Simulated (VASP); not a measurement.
# GeH₂: screened Coulomb integrals of an active space by constrained RPA: how much room the molecule needs

GeH₂, molecule in box, 3 atoms in the cell. PBE, constrained RPA for the effective Coulomb interaction; PAW potentials Ge_d_GW, H_GW (PBE set).

| Room added around the molecule (Å) | Empty bands asked for | Screened Coulomb integral, mean over all pairs of target states (eV) | Bare Coulomb integral, mean over all pairs (eV) | Screened exchange between different states, mean (eV) | Bare exchange between different states, mean (eV) | Time (s) |
|---|---|---|---|---|---|---|
| 5 | 75 | 7.22 | 9.72 | 0.49 | 0.72 | 7.4 |
| 7 | 173 | 7.61 | 9.17 | 0.47 | 0.71 | 18 |
| 9 | 331 | 7.64 | 8.99 | 0.46 | 0.71 | 58 |
| 11 | 564 | 7.64 | 8.92 | 0.46 | 0.71 | 178 |

## Input of the first row

INCAR.step1:
```
SYSTEM = GeH2
ALGO = Normal
EDIFF = 1E-7
ENCUT = 420
GGA = PE
ISMEAR = -1
LASPH = .TRUE.
LCHARG = .FALSE.
LWAVE = .TRUE.
NELM = 150
PREC = Accurate
SIGMA = 0.02
```

INCAR.step2, as INCAR.step1 but for:
```
- NELM = 150
+ LOPTICS = .TRUE.
+ NBANDS = 83
+ NELM = 40
+ NELMIN = 12
```

INCAR.step3:
```
SYSTEM = GeH2
ALGO = CRPA
ENCUT = 420
ENCUTGW = 80
GGA = PE
ISMEAR = -1
LASPH = .TRUE.
LCHARG = .FALSE.
LOCALIZED_BASIS = BLOCH
LWAVE = .FALSE.
NBANDS = 88
NCRPA_BANDS = 8 9
NTARGET_STATES = 8 9
PREC = Accurate
PRECFOCK = Fast
SIGMA = 0.02
```

KPOINTS:
```
k-points
0
Gamma
  1 1 1
```

POSCAR:
```
GeH2
1.0
    6.3500000000      0.0000000000      0.0000000000
    0.0000000000      6.8900000000      0.0000000000
    0.0000000000      0.0000000000      5.7700000000
Ge H
1 2
Direct
    0.3934566900      0.5881930300      0.4330415900
    0.6065433100      0.6373222100      0.5669584100
    0.4497086700      0.3626777900      0.4362305000
```

Commands (each step's output is kept before the next begins):
```
cat potpaw_PBE.64/Ge_d_GW/POTCAR potpaw_PBE.64/H_GW/POTCAR > POTCAR
cp INCAR.step1 INCAR
mpirun -np 8 vasp_std > vasp.out
cp INCAR.step2 INCAR
mpirun -np 8 vasp_std > vasp.out
cp INCAR.step3 INCAR
mpirun -np 8 vasp_std > vasp.out
```

VASP 6.6.1 took 7.4 s on 8 cores (Intel Xeon 6975P-C (Granite Rapids)), a shared host.
